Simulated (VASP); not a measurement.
Level of theory: PBEsol GGA, VASP's PBE PAW potentials (set 64) (plane waves; VASP).

VASP ran on this input.

File POSCAR:
```
SnTe
1
   -0.0000000000     3.1425384091     3.1425384091
    3.1425384091    -0.0000000000     3.1425384091
    3.1425384091     3.1425384091     0.0000000000
Sn Te
1 1
Direct
  1.0000000000   0.0000000000   0.0000000000
  0.5000000000   0.5000000000   0.5000000000
```

**INCAR**
```
ALGO  =  Normal
EDIFF  =  1E-7
ENCUT  =  400
GGA  =  PS
ICHARG  =  11
ISMEAR  =  0
LASPH  =  .True.
LCHARG  =  .False.
LMAXMIX  =  4
LORBIT  =  11
LREAL  =  .False.
LWAVE  =  .False.
NELM  =  100
PREC  =  Accurate
SIGMA  =  0.05
SYSTEM  =  SnTe
```

### KPOINTS
```
k-points along high-symmetry lines
15
Line-mode
Reciprocal
  0.000000   0.000000   0.000000 ! GAMMA
  0.500000   0.000000   0.500000 ! X

  0.500000   0.000000   0.500000 ! X
  0.625000   0.250000   0.625000 ! U

  0.375000   0.375000   0.750000 ! K
  0.000000   0.000000   0.000000 ! GAMMA

  0.000000   0.000000   0.000000 ! GAMMA
  0.500000   0.500000   0.500000 ! L

  0.500000   0.500000   0.500000 ! L
  0.500000   0.250000   0.750000 ! W

  0.500000   0.250000   0.750000 ! W
  0.500000   0.000000   0.500000 ! X
```

POTCAR, in this order: Sn_d Te (PBE.64 set). Program: vasp_std. Read from the step before: CHGCAR.

Output

**OSZICAR**
```
       N       E                     dE             d eps       ncg     rms          rms(c)
DAV:   1     0.110424936667E+03    0.11042E+03   -0.85853E+03  2538   0.141E+03
DAV:   2     0.527674647973E+00   -0.10990E+03   -0.10774E+03  2700   0.326E+02
DAV:   3    -0.833956337506E+01   -0.88672E+01   -0.86616E+01  3288   0.905E+01
DAV:   4    -0.856448337344E+01   -0.22492E+00   -0.22480E+00  2988   0.157E+01
DAV:   5    -0.857326810023E+01   -0.87847E-02   -0.87845E-02  3718   0.285E+00
DAV:   6    -0.857352923716E+01   -0.26114E-03   -0.26114E-03  3264   0.390E-01
DAV:   7    -0.857353261505E+01   -0.33779E-05   -0.33776E-05  3726   0.463E-02
DAV:   8    -0.857353265835E+01   -0.43302E-07   -0.43354E-07  2968   0.518E-03
   1 F= -.85735327E+01 E0= -.85733088E+01  d E =-.447738E-03
```

File OUTCAR:
```
 val. band max:        6.8466417391   @ k =   0.5000   0.5000   0.5000

 cond. band min:       6.9286804433   @ k =   0.5000   0.4821   0.5179



 k-point     1 :       0.0000    0.0000    0.0000
  band No.  band energies     occupation
      1     -14.8875      2.00000
      2     -14.8875      2.00000
      3     -14.8801      2.00000
      4     -14.8801      2.00000
      5     -14.8801      2.00000
      6      -5.9755      2.00000
      7       2.2217      2.00000
      8       4.7499      2.00000
      9       4.7499      2.00000
     10       4.7499      2.00000
     11      10.2515      0.00000
     12      10.2515      0.00000
     13      10.2515      0.00000
     14      11.6049      0.00000

 k-point     2 :       0.0357    0.0000    0.0357
  band No.  band energies     occupation
      1     -14.8877      2.00000
      2     -14.8875      2.00000
      3     -14.8801      2.00000
      4     -14.8799      2.00000
      5     -14.8799      2.00000
      6      -5.9608      2.00000
      7       2.1274      2.00000
      8       4.7217      2.00000
      9       4.7217      2.00000
     10       4.8813      2.00000
     11       9.9850      0.00000
     12      10.2513      0.00000
     13      10.2513      0.00000
     14      11.5005      0.00000

 k-point     3 :       0.0714    0.0000    0.0714
  band No.  band energies     occupation
      1     -14.8883      2.00000
      2     -14.8873      2.00000
      3     -14.8803      2.00000
      4     -14.8795      2.00000
      5     -14.8795      2.00000
      6      -5.9169      2.00000
      7       1.8921      2.00000
      8       4.6405      2.00000
      9       4.6405      2.00000
     10       5.2225      2.00000
     11       9.3620      0.00000
     12      10.2599      0.00000
     13      10.2599      0.00000
     14      11.2497      0.00000

 k-point     4 :       0.1071    0.0000    0.1071
  band No.  band energies     occupation
      1     -14.8893      2.00000
...
```

The density is held fixed in this step, so its total energy and stress have no physical meaning. Unless said otherwise, spin-orbit coupling is left out, though it shifts the bands of the heavy elements here.

The structure was generated: SnTe was put into the rock salt type (Fm-3m), which need not be its known phase. It was relaxed first, which changed the volume by +16 %.
